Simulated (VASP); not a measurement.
CsBr (CsCl type), at 0.96 of the tabulated volume:

```yaml
crystal:
  lattice:
    - [4.23202, 0.00000, 0.00000]
    - [0.00000, 4.23202, 0.00000]
    - [0.00000, 0.00000, 4.23202]
  atoms:
    - { symbol: Cs, position: [0.00000, 0.00000, 0.00000] }
    - { symbol: Br, position: [0.50000, 0.50000, 0.50000] }
```

The lowest empty band near Γ, direction [100], from PBE with spin-orbit coupling in VASP (PAW); its two spin partners are averaged. The gap over the points computed is 4.47 eV, and the next band on that side lies 0.20 eV away at the edge.

Settings: 400 eV cut-off, 7×7×7 Γ-centred mesh, Gaussian smearing of 0.050 eV, potentials Cs_sv Br.

```tsv
distance from the edge in k (1/Å)	distance in energy (meV)
0.018	4.1
0.025	7.9
0.035	15.6
0.050	31.7
```

Question: Fit E(1 + αE) = ħ²k²/2m* (ħ²/2m0 = 3.810 eV Å²) and predict the row at 0.070 1/Å.

Answer: The rows don't resolve α, so a parabola serves: the electron mass is m* = 0.300 m0, and so 62.2 meV. The run gave 61.7 meV, -0.5 meV from the fit.

Left out are points under 3 meV from the edge, since the levels carry 0.1 meV, and points farther than half the way to the next band.

The compound is CsBr in the CsCl type structure. The cell was not relaxed at this level.
